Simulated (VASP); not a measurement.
OSZICAR of a VASP run on CsPbBr3 (cubic perovskite):

**OSZICAR**
```
       N       E                     dE             d eps       ncg     rms          rms(c)
DAV:   1     0.292001056104E+03    0.29200E+03   -0.19087E+04   520   0.154E+03
DAV:   2    -0.879619009382E+02   -0.37996E+03   -0.37007E+03   636   0.341E+02
DAV:   3    -0.135003850916E+03   -0.47042E+02   -0.46477E+02   622   0.130E+02
DAV:   4    -0.136965992979E+03   -0.19621E+01   -0.19529E+01   672   0.325E+01
DAV:   5    -0.137023535052E+03   -0.57542E-01   -0.57467E-01   678   0.472E+00    0.398E+00
DAV:   6    -0.130975588000E+03    0.60479E+01   -0.29270E+00   666   0.286E+01    0.305E+00
DAV:   7    -0.125555981820E+03    0.54196E+01   -0.16079E+00   562   0.819E+00    0.138E+00
DAV:   8    -0.126514223157E+03   -0.95824E+00   -0.58690E-01   678   0.484E+00    0.624E-01
DAV:   9    -0.126661185082E+03   -0.14696E+00   -0.37044E-01   524   0.451E+00    0.625E-01
DAV:  10    -0.126859581435E+03   -0.19840E+00   -0.20602E-01   568   0.389E+00    0.173E-01
DAV:  11    -0.126927779375E+03   -0.68198E-01   -0.18125E-01   528   0.379E+00    0.291E-01
DAV:  12    -0.126921699786E+03    0.60796E-02   -0.14626E-02   564   0.986E-01    0.191E-01
DAV:  13    -0.126925851909E+03   -0.41521E-02   -0.13697E-02   560   0.105E+00    0.190E-01
DAV:  14    -0.126927750998E+03   -0.18991E-02   -0.61964E-03   588   0.742E-01    0.579E-02
DAV:  15    -0.126928835959E+03   -0.10850E-02   -0.79614E-04   624   0.303E-01    0.386E-02
DAV:  16    -0.126929546647E+03   -0.71069E-03   -0.21949E-04   550   0.154E-01    0.334E-02
DAV:  17    -0.126929643378E+03   -0.96731E-04   -0.24733E-04   528   0.158E-01    0.224E-02
DAV:  18    -0.126929743991E+03   -0.10061E-03   -0.26443E-05   602   0.466E-02    0.891E-03
DAV:  19    -0.126929742210E+03    0.17817E-05   -0.31135E-06   524   0.191E-02    0.705E-03
DAV:  20    -0.126929763759E+03   -0.21549E-04   -0.90396E-06   558   0.280E-02    0.327E-03
DAV:  21    -0.126929765264E+03   -0.15051E-05   -0.11870E-06   390   0.113E-02    0.344E-03
DAV:  22    -0.126929765462E+03   -0.19823E-06   -0.38898E-07   330   0.667E-03
   1 F= -.12692977E+03 E0= -.12692977E+03  d E =-.126930E+03
       N       E                     dE             d eps       ncg     rms          rms(c)
DAV:   1    -0.127074065279E+03   -0.14430E+00   -0.44073E+00   696   0.236E+01    0.201E+00
DAV:   2    -0.126960201204E+03    0.11386E+00   -0.23046E-01   622   0.539E+00    0.785E-01
DAV:   3    -0.126935080003E+03    0.25121E-01   -0.10581E-01   636   0.333E+00    0.212E-01
DAV:   4    -0.126938003718E+03   -0.29237E-02   -0.11215E-02   556   0.893E-01    0.138E-01
DAV:   5    -0.126936726531E+03    0.12772E-02   -0.50050E-03   524   0.618E-01    0.645E-02
DAV:   6    -0.126938948516E+03   -0.22220E-02   -0.29037E-03   524   0.464E-01    0.296E-02
DAV:   7    -0.126939109032E+03   -0.16052E-03   -0.74682E-04   524   0.247E-01    0.102E-02
DAV:   8    -0.126939312600E+03   -0.20357E-03   -0.17931E-04   524   0.124E-01    0.200E-03
DAV:   9    -0.126939322895E+03   -0.10295E-04   -0.21369E-05   532   0.457E-02    0.222E-03
DAV:  10    -0.126939327437E+03   -0.45414E-05   -0.23245E-06   462   0.141E-02    0.103E-03
DAV:  11    -0.126939331881E+03   -0.44443E-05   -0.29113E-06   488   0.169E-02    0.511E-04
DAV:  12    -0.126939331919E+03   -0.37694E-07   -0.19606E-07   294   0.497E-03
   2 F= -.12693933E+03 E0= -.12693933E+03  d E =-.956646E-02
```

Task: Which electronic solver shows in the log?

Result: It is blocked Davidson (ALGO = Normal, or the opening steps of other solvers). The INCAR had ALGO = Normal.

Task: Can the final energy be trusted as converged?

Result: The run converged. It stopped with EDIFF = 1E-6, NELM = 100, NSW = 60 and EDIFFG = -0.02 after 2 ionic steps (r2SCAN+rVV10, plane waves, VASP's PBE PAW potentials (set 64)). Energy and stress use the plane-wave basis of the starting cell.

The compound is CsPbBr3 in the cubic perovskite structure, the ideal cubic form; the compound distorts at low or room temperature. This run relaxes it. Symmetry was kept, so distortions that lower it aren't found. The start is the result of an earlier pass.
